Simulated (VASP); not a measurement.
NbN (rock salt) relaxed at rising pressure, in one space group throughout; other phases were not tried. The pressures are those reached. Computed with LDA (Ceperley-Alder, Perdew-Zunger), VASP's LDA PAW potentials (set 64) (plane waves; VASP).

| P (GPa) | V (Å³/atom) | k-mesh |
|---|---|---|
| -0.02 | 10.327 | 14×14×14 |
| 4.90 | 10.187 | 14×14×14 |
| 9.76 | 10.055 | 15×15×15 |
| 20.07 | 9.811 | 15×15×15 |
| 30.07 | 9.598 | 15×15×15 |

A change of mesh leaves a small step in the series.

Task: Fit an equation of state and predict the volume at 44.88 GPa.

Result: Least squares on the third-order Birch-Murnaghan form, P = (3B0/2)(y⁷ − y⁵)[1 + (3/4)(B′ − 4)(y² − 1)] with y = (V0/V)^(1/3), gives V0 = 10.326 Å³/atom, B0 = 347 GPa and B′ = 4.6, and so 9.325 Å³/atom. The run gave 9.318 Å³/atom, -0.1 % from the fit.

Pressures at which the relaxation failed are left out.

The compound is NbN in the rock salt structure, the cubic δ form, which competes with hexagonal ones. VASP warned that the highest band is occupied, so more bands are needed.
